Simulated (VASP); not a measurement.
These are PBE GGA, VASP's PBE PAW potentials (set 64) (plane waves; VASP) values and carry that method's errors.

The input files of a VASP run:

INCAR:
```
ALGO  =  Fast
EDIFF  =  1E-6
ENCUT  =  400
GGA  =  PE
ISMEAR  =  0
ISPIN  =  2
ISYM  =  0
LASPH  =  T
LCHARG  =  F
LHYPERFINE  =  T
LMAXMIX  =  4
LORBIT  =  11
LREAL  =  Auto
LWAVE  =  T
MAGMOM  =  71*0.0423
NELECT  =  635.0
NELM  =  100
NELMIN  =  4
NUPDOWN  =  3
PREC  =  Normal
SIGMA  =  0.05
SYSTEM  =  Zn35O36
```

### KPOINTS
```
Automatic mesh
0
Gamma
1 1 1
0 0 0
```

File POSCAR:
```
Zn35O36
1
    4.9323206951    -8.5430314022     0.0000000000
    4.9323206951     8.5430314022     0.0000000000
    0.0000000000     0.0000000000    10.5847754187
Zn O
35 36
Direct
  0.2222809238   0.1113741464   0.2506526462
  0.1109240691   0.2221857325   0.0005621782
  0.2222159409   0.1110567602   0.7510957241
  0.1131719164   0.2242722031   0.5008597272
  0.2248143448   0.4457576307   0.2526004678
  0.1110374152   0.5553458725   0.0005964596
  0.2237848988   0.4449656840   0.7478207546
  0.1133138302   0.5557315801   0.5008661050
  0.2223181320   0.7776478099   0.2505924085
  0.1110455343   0.8888414904   0.0011111856
  0.2221239480   0.7775500543   0.7510157382
  0.1109495424   0.8888343720   0.5012979430
  0.5548131149   0.1107512487   0.2514716361
  0.4445779913   0.2221527320   0.0006935571
  0.5559640571   0.1111417020   0.7507460429
  0.4440777660   0.2244296595   0.5008969217
  0.5541083647   0.4458574741   0.2526205772
  0.4443893608   0.5554447896   0.9954226009
  0.5546828464   0.4449638296   0.7480566384
  0.5540313608   0.7752265722   0.2524954787
  0.4446060345   0.8888766974   0.0003990650
  0.5544198161   0.7756056399   0.7475978986
  0.4441031857   0.8867643191   0.5008157431
  0.8891816245   0.1107142232   0.2514209230
  0.7777863002   0.2222098220   0.0019116033
  0.8884673733   0.1111233469   0.7506998717
  0.7776128821   0.2222641709   0.4990546116
  0.8892268844   0.4451257352   0.2515315375
  0.7777501109   0.5553602609   0.0007215245
  0.8886557714   0.4438200886   0.7507894462
  0.7754103861   0.5556943862   0.5008890208
  0.8884336170   0.7776500228   0.2505717145
  0.7775935418   0.8888900338   0.0004849189
  0.8886442688   0.7775246626   0.7510593284
  0.7753982323   0.8866133876   0.5007766370
  0.2218089106   0.1106051121   0.4407256490
  0.1110493945   0.2219146234   0.1894412157
  0.2220996059   0.1107979138   0.9402762059
  0.1104276522   0.2211583437   0.6900791972
  0.1991432726   0.4329043555   0.4337909426
  0.1110801939   0.5558811828   0.1894661694
  0.2199255805   0.4431762079   0.9399850309
  0.1105543871   0.5556384413   0.6901073487
  0.2218471778   0.7779697514   0.4406485790
  0.1109686299   0.8888592673   0.1905676943
  0.2220328399   0.7778249232   0.9401849811
  0.1109393457   0.8886921021   0.6904547405
  0.5543195413   0.1106650456   0.4410223910
  0.4440711384   0.2219646809   0.1895420159
  0.5559920698   0.1112531736   0.9401029573
  0.4440275260   0.2211836305   0.6901290804
  0.5667406074   0.4331319368   0.4338896159
  0.4443412525   0.5556118035   0.1870099064
  0.5566814864   0.4432374698   0.9401667163
  0.4443678988   0.5551434559   0.7098073620
  0.5668372525   0.8007940590   0.4337495030
  0.4440025299   0.8889386950   0.1893155830
  0.5566031896   0.7798272317   0.9398413654
  0.4440323837   0.8892103000   0.6900686529
  0.8892183362   0.1106210576   0.4409608344
  0.7777299753   0.2222346319   0.1915337381
  0.8886135339   0.1112214078   0.9400737023
  0.7776981920   0.2221157718   0.6891685572
  0.8893264500   0.4455667278   0.4410772744
  0.7779778515   0.5558380786   0.1895341966
  0.8886939577   0.4439923498   0.9401659318
  0.7784981623   0.5556396915   0.6901433234
  0.8891556460   0.7780035320   0.4406661847
  0.7778971750   0.8888606093   0.1893651983
  0.8890593795   0.7777908816   0.9402420479
  0.7783720867   0.8891704127   0.6900254722
```

POTCAR, in this order: Zn O (PBE.64 set). Program: vasp_gam. Read from the step before: WAVECAR.

What VASP printed:

OSZICAR:
```
       N       E                     dE             d eps       ncg     rms          rms(c)
DAV:   1    -0.314642068394E+03   -0.31464E+03   -0.72756E-04  1680   0.885E-02    0.118E-01
RMM:   2    -0.314642168453E+03   -0.10006E-03   -0.84474E-04  1772   0.387E-02    0.251E-01
RMM:   3    -0.314641972208E+03    0.19625E-03   -0.30105E-04  1700   0.310E-02    0.481E-02
RMM:   4    -0.314641974423E+03   -0.22154E-05   -0.66619E-05  1670   0.110E-02    0.165E-02
RMM:   5    -0.314641977955E+03   -0.35316E-05   -0.28170E-05  1568   0.757E-03    0.531E-03
RMM:   6    -0.314641978499E+03   -0.54408E-06   -0.44014E-06  1220   0.323E-03
   1 F= -.31464198E+03 E0= -.31463766E+03  d E =-.863337E-02  mag=     3.0000
```

OUTCAR:
```
------------------------ aborting loop because EDIFF is reached ----------------------------------------
  FORCE on cell =-STRESS in cart. coord.  units (eV):
  Direction    XX          YY          ZZ          XY          YZ          ZX
  --------------------------------------------------------------------------------------
  Total      -30.9956873    -30.4930973    -33.2585186      0.0011001     -0.0240008     -0.0018509
  in kB      -55.6720099    -54.7692974    -59.7363291      0.0019760     -0.0431084     -0.0033244
  external PRESSURE =     -56.7258788 kB  Pullay stress =       0.0000000 kB
  volume of cell :      892.02
      direct lattice vectors                 reciprocal lattice vectors
     4.932320695 -8.543031402  0.000000000     0.101372159 -0.058527234  0.000000000
     4.932320695  8.543031402  0.000000000     0.101372159  0.058527234  0.000000000
     0.000000000  0.000000000 10.584775419     0.000000000  0.000000000  0.094475316
 POSITION                                       TOTAL-FORCE (eV/Angst)
 -----------------------------------------------------------------------------------
      1.64569     -0.94748      2.65310         0.007431      0.004467      0.010799
      1.64300      0.95051      0.00595        -0.003514      0.001047      0.001772
      1.64381     -0.94964      7.95018         0.014636      0.012737     -0.015055
      1.66438      0.94913      5.30149         0.003836      0.004507      0.001238
      3.30748      1.88753      2.67372        -0.006324      0.002407     -0.017836
      3.28682      3.79574      0.00631        -0.002455      0.000056      0.000135
      3.29849      1.88955      7.91551         0.005244      0.002558      0.015872
      3.29995      3.77959      5.30156        -0.004769     -0.008329      0.000812
      4.93215      4.74420      2.65246        -0.002622     -0.006745      0.009643
      4.93176      6.64474      0.01176        -0.001478     -0.002270     -0.000423
      4.93071      4.74502      7.94933         0.001763     -0.020210     -0.012491
      4.93125      6.64549      5.30613        -0.003701      0.003565     -0.013694
      3.28278     -3.79363      2.66177        -0.003436      0.005395     -0.004599
      3.28853     -1.90019      0.00734         0.000862     -0.002302      0.001008
      3.29038     -3.80013      7.94648        -0.009051      0.006285     -0.008147
      3.29729     -1.87646      5.30188         0.006528      0.002665     -0.000813
      4.93215     -0.92479      2.67393        -0.001234     -0.007178     -0.014745
      4.93150      0.94875     10.53632         0.000383      0.002055      0.014336
      4.93058     -0.93733      7.91801         0.003611      0.003677      0.008035
      6.55633      1.88968      2.67261         0.004260     -0.003675     -0.013325
      6.57716      3.79542      0.00422         0.001908      0.000587      0.000808
      6.56011      1.88960      7.91316         0.008598      0.004169      0.018715
      6.56427      3.78167      5.30102         0.001228     -0.014697      0.003364
      4.93181     -6.65047      2.66123        -0.000311     -0.003955     -0.003997
      4.93230     -4.74631      0.02023        -0.001869     -0.001346     -0.013773
      4.93030     -6.64087      7.94599         0.000095     -0.013066     -0.006092
      4.93171     -4.74436      5.28238         0.002000     -0.004431     -0.012653
      6.58146     -3.79397      2.66240         0.004478      0.005962     -0.004850
      6.57533     -1.89988      0.00764        -0.002288     -0.001427     -0.001275
      6.57220     -3.80025      7.94694         0.010923      0.011418     -0.010048
      6.56544     -1.87704      5.30180        -0.001624      0.001620      0.001101
      8.21766     -0.94643      2.65225        -0.009482      0.003101      0.014109
      8.21963      0.95081      0.00513         0.000425      0.002768     -0.001050
      8.21808     -0.94930      7.94979        -0.013430      0.011762     -0.018101
      8.19757      0.95011      5.30061         0.000510     -0.004391      0.003540
      1.63957     -0.95002      4.66498        -0.003434     -0.002776      0.005712
      1.64229      0.94713      2.00519         0.004677     -0.001388     -0.000254
      1.64196     -0.95085      9.95261         0.003862      0.003454     -0.006922
      1.63549      0.94598      7.30433         0.005053      0.005278      0.003617
      3.11746      1.99703      4.59158         0.015090     -0.008184     -0.007855
      3.28967      3.79995      2.00546         0.002657     -0.004421     -0.000871
      3.27063      1.90724      9.94953         0.005671     -0.003276      0.005507
      3.28588      3.80237      7.30463         0.000575     -0.006494      0.003328
      4.93142      4.75097      4.66417         0.001017      0.003748      0.007836
      4.93147      6.64554      2.01712         0.001077      0.000300      0.020255
      4.93162      4.74815      9.95165         0.000053     -0.006158     -0.003123
      4.93050      6.64437      7.30831         0.002661      0.000397      0.002229
      3.27992     -3.79015      4.66812        -0.007739      0.002946      0.004600
      3.28510     -1.89746      2.00626        -0.000203      0.004862     -0.000115
      3.29107     -3.79942      9.95078        -0.008807      0.007528      0.001113
      3.28103     -1.90376      7.30486         0.008212      0.003324      0.003920
      4.93169     -1.14142      4.59262        -0.003464      0.012980     -0.011545
      4.93209      0.95059      1.97946        -0.000309     -0.000055     -0.013337
      4.93192     -0.96916      9.95145        -0.002398      0.006679      0.003169
      4.92991      0.94636      7.51315        -0.008414      0.003712      0.026929
      6.74560      1.99870      4.59114        -0.018685     -0.005522     -0.014097
      6.57449      3.80110      2.00386        -0.003268     -0.004806     -0.000217
      6.59170      1.90701      9.94801        -0.004161     -0.002183      0.005990
      6.57598      3.80317      7.30422         0.000716     -0.007542      0.003490
      4.93153     -6.65158      4.66747        -0.001406     -0.011630      0.005944
      4.93215     -4.74561      2.02734        -0.000858      0.000764      0.013241
      4.93151     -6.64129      9.95047         0.000603     -0.011197      0.000736
      4.93140     -4.74636      7.29469        -0.001822     -0.000062     -0.007134
      6.58412     -3.79105      4.66870         0.007160      0.004789      0.004295
      6.57881     -1.89775      2.00618        -0.000945      0.003712      0.002292
      6.57324     -3.79910      9.95145         0.007684      0.005095     -0.001230
      6.58040     -1.90389      7.30501        -0.006509      0.004032      0.003447
      8.22296     -0.94958      4.66435         0.003818     -0.002129      0.007949
      8.22098      0.94796      2.00439        -0.004406     -0.001675      0.001034
      8.22144     -0.95057      9.95225        -0.001994      0.002485     -0.005444
      8.22485      0.94655      7.30376        -0.002898      0.004623      0.003192
 -----------------------------------------------------------------------------------
    total drift:                                0.015022      0.018781      0.121839
  FREE ENERGIE OF THE ION-ELECTRON SYSTEM (eV)
  ---------------------------------------------------
  free  energy   TOTEN  =      -314.6419784989 eV

  energy  without entropy=     -314.6333451305  energy(sigma->0) =     -314.63766181

 total charge

# of ion       s       p       d       tot
------------------------------------------
    1        0.440   0.453   9.882  10.775
    2        0.441   0.457   9.884  10.783
    3        0.440   0.454   9.884  10.778
    4        0.449   0.474   9.875  10.799
    5        0.445   0.464   9.873  10.782
    6        0.441   0.457   9.884  10.783
    7        0.445   0.466   9.878  10.788
    8        0.449   0.474   9.875  10.798
    9        0.440   0.453   9.882  10.775
   10        0.439   0.454   9.886  10.779
   11        0.440   0.455   9.884  10.778
   12        0.441   0.457   9.882  10.780
   13        0.438   0.450   9.881  10.768
...
```
(Selected blocks of OUTCAR.)

File OUTCAR:
```
 val. band max:        0.6466777726   @ k =   0.0000   0.0000   0.0000

 cond. band min:       0.6946127451   @ k =   0.0000   0.0000   0.0000


 Fermi energy:         0.9467569121

 spin component 1

 k-point     1 :       0.0000    0.0000    0.0000
  band No.  band energies     occupation
      1     -17.1269      1.00000
      2     -16.8305      1.00000
      3     -16.8044      1.00000
      4     -16.7235      1.00000
      5     -16.7233      1.00000
      6     -16.7217      1.00000
      7     -16.6816      1.00000
      8     -16.6812      1.00000
      9     -16.6591      1.00000
     10     -16.5441      1.00000
     11     -16.5437      1.00000
     12     -16.5377      1.00000
     13     -16.5134      1.00000
     14     -16.4993      1.00000
     15     -16.4987      1.00000
     16     -16.4986      1.00000
     17     -16.4973      1.00000
     18     -16.4961      1.00000
     19     -16.4940      1.00000
     20     -16.4936      1.00000
     21     -16.4561      1.00000
     22     -16.3793      1.00000
     23     -16.3666      1.00000
     24     -16.3575      1.00000
     25     -16.3571      1.00000
     26     -16.3502      1.00000
     27     -16.3401      1.00000
     28     -16.3343      1.00000
     29     -16.3339      1.00000
     30     -16.3307      1.00000
     31     -16.3259      1.00000
     32     -16.3252      1.00000
     33     -16.2143      1.00000
     34     -16.2063      1.00000
     35     -16.2059      1.00000
     36     -16.0416      1.00000
     37      -5.2170      1.00000
     38      -5.2082      1.00000
     39      -5.2080      1.00000
     40      -5.2065      1.00000
     41      -5.2064      1.00000
     42      -5.2053      1.00000
     43      -5.1835      1.00000
     44      -5.1831      1.00000
     45      -5.1640      1.00000
     46      -5.1638      1.00000
     47      -5.1557      1.00000
     48      -5.1375      1.00000
     49      -5.1164      1.00000
...
```

At this cut-off the stress carries a Pulay error, which pulls relaxed volumes low. The cell is charged, with a uniform compensating background.  The supercell is sampled at Γ alone, which is coarse: total energies, pressure and levels can be off, energies of defects by several tenths of an eV.

The cell is a supercell with a defect, built from ZnO (wurtzite): vac_Zn, charge +1.
